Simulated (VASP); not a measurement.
Here is the system:

```
MnF2
1.0
    4.84564     0.00000     0.00000
    0.00000     4.84564     0.00000
    0.00000     0.00000     3.28050
Mn F
2 4
Cartesian
  0.00000   0.00000   0.00000
  2.42282   2.42282   1.64025
  1.47113   1.47113   0.00000
  3.89395   0.95169   1.64025
  0.95169   3.89395   1.64025
  3.37451   3.37451   0.00000
```
Starting moments (μB, in the order of the record's atoms Mn Mn F F F F): 4.5 -4.5 0.0 0.0 0.0 0.0.

Computed with PBEsol GGA, VASP's PBE PAW potentials (set 64) (plane waves; VASP 6.6.1). Numerical set-up: 620 eV cut-off, 5×5×7 Γ-centred mesh, Gaussian smearing of 0.050 eV, potentials Mn_pv F.

Energy and stress use the plane-wave basis of the starting cell.

The ions, cell shape and volume at an external pressure of 5.0 GPa are relaxed. What does this cell relax into?

```
MnF2
1.0
    4.75925     0.00000     0.00000
    0.00000     4.75925     0.00000
    0.00000     0.00000     3.24252
Mn F
2 4
Direct
  0.00000   0.00000   0.00000
  0.50000   0.50000   0.50000
  0.30241   0.30241   0.00000
  0.80241   0.19759   0.50000
  0.19759   0.80241   0.50000
  0.69759   0.69759   0.00000
```
Space group P4_2/mnm (136), at a tolerance of 0.03 Å. The cell ends with 0.00 μB, on the sites 4.50 -4.50 -0.03 0.03 0.03 -0.03 μB.

How do energy and volume change from the first to the last step?

The energy (σ→0) changes by +8.9 meV/atom and the volume by -4.7 %, in 5 ionic steps.

| step | E(σ→0) (eV) | max force (eV/Å) | pressure (GPa) | volume (Å³) |
|---|---|---|---|---|
| 1 | -40.7692 | 0.018 | 0.01 | 77.03 |
| 2 | -40.6844 | 0.094 | 6.55 | 72.65 |
| 3 | -40.7173 | 0.076 | 5.02 | 73.57 |
| 4 | -40.7170 | 0.036 | 5.03 | 73.51 |
| 5 | -40.7156 | 0.009 | 5.04 | 73.44 |

The compound is MnF2 in the rutile structure. This run relaxes it under an external pressure of 5 GPa. Symmetry was kept, so distortions that lower it aren't found.
